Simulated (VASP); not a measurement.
These are PBE GGA, VASP's PBE PAW potentials (set 64) (plane waves; VASP) values and carry that method's errors.

The input files of a VASP run:

KPOINTS:
```
kpoints
0
Gamma
  9 9 9
```

**INCAR**
```
ISIF=2   # forces and stress, cell fixed
GGA=PE
LMAXMIX=4
LREAL=.FALSE.
ENCUT=300   # plane-wave cut-off (eV)
PREC=Accurate
LCHARG=.FALSE.
ALGO=Normal   # blocked Davidson
SYSTEM=Mg2Ge
SIGMA=0.1   # width (eV)
LASPH=.TRUE.   # aspherical one-centre terms
LWAVE=.FALSE.
NBANDS=11
ISMEAR=1   # Methfessel-Paxton
EDIFF=1E-6
NELM=100   # most electronic steps
```

**POSCAR**
```
Mg2Ge
1
    0.0000000000     3.1913000000     3.1913000000
    3.1913000000     0.0000000000     3.1913000000
    3.1913000000     3.1913000000     0.0000000000
Mg Ge
2 1
Direct
  0.7500000000   0.7500000000   0.7500000000
  0.2500000000   0.2500000000   0.2500000000
  0.0000000000   0.0000000000   0.0000000000
```

POTCAR, in this order: Mg Ge_d (PBE.64 set). Program: vasp_std.

What VASP printed:

File OSZICAR:
```
       N       E                     dE             d eps       ncg     rms          rms(c)
DAV:   1     0.629440820956E+02    0.62944E+02   -0.72464E+03   776   0.198E+03
DAV:   2    -0.201329101161E+01   -0.64957E+02   -0.63397E+02   779   0.319E+02
DAV:   3    -0.866108049970E+01   -0.66478E+01   -0.64607E+01   904   0.851E+01
DAV:   4    -0.882751827321E+01   -0.16644E+00   -0.16651E+00   857   0.147E+01
DAV:   5    -0.883101175553E+01   -0.34935E-02   -0.34926E-02   923   0.218E+00    0.324E+00
DAV:   6    -0.843560685927E+01    0.39540E+00   -0.69003E-01   827   0.477E+00    0.171E+00
DAV:   7    -0.835374354636E+01    0.81863E-01   -0.31275E-01   851   0.420E+00    0.530E-01
DAV:   8    -0.835442025323E+01   -0.67671E-03   -0.15609E-02   890   0.238E+00    0.127E-01
DAV:   9    -0.835440180218E+01    0.18451E-04   -0.93521E-04   881   0.626E-01    0.242E-02
DAV:  10    -0.835441670728E+01   -0.14905E-04   -0.60463E-05   845   0.111E-01    0.958E-03
DAV:  11    -0.835442156793E+01   -0.48606E-05   -0.13538E-05   833   0.585E-02    0.231E-03
DAV:  12    -0.835442177792E+01   -0.20999E-06   -0.15004E-06   558   0.157E-02
   1 F= -.83544218E+01 E0= -.83545395E+01  d E =0.353137E-03
```

### OUTCAR
```
------------------------ aborting loop because EDIFF is reached ----------------------------------------
  FORCE on cell =-STRESS in cart. coord.  units (eV):
  Direction    XX          YY          ZZ          XY          YZ          ZX
  --------------------------------------------------------------------------------------
  Total        0.1009825      0.1009825      0.1009825      0.0000000      0.0000000      0.0000000
  in kB        2.4889949      2.4889949      2.4889949      0.0000000      0.0000000      0.0000000
  external PRESSURE =       2.4889949 kB  Pullay stress =       0.0000000 kB
  volume of cell :       65.00
      direct lattice vectors                 reciprocal lattice vectors
     0.000000000  3.191300000  3.191300000    -0.156675963  0.156675963  0.156675963
     3.191300000  0.000000000  3.191300000     0.156675963 -0.156675963  0.156675963
     3.191300000  3.191300000  0.000000000     0.156675963  0.156675963 -0.156675963
  FREE ENERGIE OF THE ION-ELECTRON SYSTEM (eV)
  ---------------------------------------------------
  free  energy   TOTEN  =        -8.3544217779 eV

  energy  without entropy=       -8.3547749146  energy(sigma->0) =       -8.35453949
```
(Selected blocks of OUTCAR.)

### OUTCAR
```
 val. band max:        3.5287400678   @ k =   0.0000   0.0000   0.0000

 cond. band min:       3.7574298888   @ k =   0.4444   0.4444   0.0000


 Fermi energy:         3.5602468179

 k-point     1 :       0.0000    0.0000    0.0000
  band No.  band energies     occupation
      1     -20.1686      2.00000
      2     -20.1686      2.00000
      3     -20.1686      2.00000
      4     -20.1503      2.00000
      5     -20.1503      2.00000
      6      -6.2200      2.00000
      7       3.5287      1.50519
      8       3.5287      1.50505
      9       3.5287      1.50505
     10       4.5716     -0.00000
     11       6.3520      0.00000

 k-point     2 :       0.1111    0.0000    0.0000
  band No.  band energies     occupation
      1     -20.1693      2.00000
      2     -20.1687      2.00000
      3     -20.1687      2.00000
      4     -20.1509      2.00000
      5     -20.1509      2.00000
      6      -6.1174      2.00000
      7       2.3747      2.00000
      8       3.4006      2.04647
      9       3.4006      2.04648
     10       5.1577     -0.00000
     11       6.5809      0.00000

 k-point     3 :       0.2222    0.0000    0.0000
  band No.  band energies     occupation
      1     -20.1693      2.00000
      2     -20.1688      2.00000
      3     -20.1688      2.00000
      4     -20.1512      2.00000
      5     -20.1512      2.00000
      6      -5.8253      2.00000
      7       0.8763      2.00000
      8       3.1458      2.00000
      9       3.1458      2.00000
     10       5.0123     -0.00000
     11       6.8194      0.00000

 k-point     4 :       0.3333    0.0000    0.0000
  band No.  band energies     occupation
      1     -20.1692      2.00000
      2     -20.1684      2.00000
      3     -20.1684      2.00000
      4     -20.1512      2.00000
      5     -20.1512      2.00000
      6      -5.4082      2.00000
      7      -0.4020      2.00000
      8       2.9267      2.00000
      9       2.9267      2.00000
...
```

At this cut-off the stress carries a Pulay error, which pulls relaxed volumes low.

The structure comes from a computed database's Mg2Ge entry; how it stands against other phases isn't given here. The cell was not relaxed at this level. The run is one of a series of settings (NBANDS = 11 against the base run), some of them coarse on purpose.
